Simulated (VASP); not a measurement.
VASP runs on MoOs3 (space group Pm-3m) share one base input (PBE GGA, plane waves, VASP's PBE PAW potentials (set 64)) and change the settings named in each case.

### INCAR
```
ISIF=2
LMAXMIX=6   ! l cut-off of mixed one-centre charges
SIGMA=0.136   ! width (eV)
LREAL=.FALSE.   ! projection in real space or not
GGA=PE
LWAVE=.FALSE.
NELM=100   ! most electronic steps
PREC=Accurate
SYSTEM=MoOs3
LCHARG=.FALSE.
ALGO=Normal
ISMEAR=0   ! Gaussian
ENCUT=300   ! plane-wave cut-off (eV)
EDIFF=1E-6   ! SCF stop (eV)
LASPH=.TRUE.   ! aspherical one-centre terms
```

**POSCAR**
```
MoOs3
3.8630450
  1.0000000000   0.0000000000   0.0000000000
  0.0000000000   1.0000000000   0.0000000000
  0.0000000000   0.0000000000   1.0000000000
Os Mo
3 1
Direct
  0.0000000000   0.5000000000   0.5000000000
  0.5000000000   0.5000000000   0.0000000000
  0.5000000000   0.0000000000   0.5000000000
  0.0000000000   0.0000000000   0.0000000000
```

**KPOINTS**
```
Automatic mesh
0
Gamma
7 7 7
0 0 0
```

POTCAR, in this order: Os Mo_sv (PBE.64 set). Program: vasp_std.

```json
[
 {"change": "base run", "E(σ→0) (eV/atom)": "-11.1414", "pressure (GPa)": "5.00", "−TS (eV)": "-0.0246"},
 {"change": "GGA removed, POTCAR Os Mo_sv (LDA.64 set)", "E(σ→0) (eV/atom)": "-12.4750", "pressure (GPa)": "-11.08", "−TS (eV)": "-0.0243"},
 {"change": "GGA_COMPAT = .FALSE., LNONCOLLINEAR = .TRUE., LSORBIT = .TRUE., MAGMOM = 0.0 0.0 0.0 0.0 0.0 0.0 0.0 0.0 0.0 0.0 0.0 0.0, program vasp_ncl", "E(σ→0) (eV/atom)": "-11.4156", "pressure (GPa)": "?", "−TS (eV)": "?"},
 {"change": "KPOINTS 2×2×2 Γ-centred mesh", "E(σ→0) (eV/atom)": "-10.8468", "pressure (GPa)": "6.36", "−TS (eV)": "-0.1226"}
]
```

**Question.** Fill in the missing entries.

**Answer.** 
- GGA_COMPAT = .FALSE., LNONCOLLINEAR = .TRUE., LSORBIT = .TRUE., MAGMOM = 0.0 0.0 0.0 0.0 0.0 0.0 0.0 0.0 0.0 0.0 0.0 0.0, program vasp_ncl, pressure (GPa): 5.08
- GGA_COMPAT = .FALSE., LNONCOLLINEAR = .TRUE., LSORBIT = .TRUE., MAGMOM = 0.0 0.0 0.0 0.0 0.0 0.0 0.0 0.0 0.0 0.0 0.0 0.0, program vasp_ncl, −TS (eV): -0.0247

Energies of different potentials or functionals have different zeros.  Unless said otherwise, spin-orbit coupling is left out, though it shifts the bands of the heavy elements here. At 300 eV the pressure can carry a Pulay error.

Left out are runs that ran out of time, are held back, or changed the cell or the kind of run, fixed moments of cells without a moment, rows past the twelfth, gaps on odd meshes, pressures of charged cells and columns that move by less than the noise.

The structure was generated: MoOs3 was put into an ordered model structure, which need not be its known phase. The cell was not relaxed at this level, its lattice was scaled by up to 2.5 %.
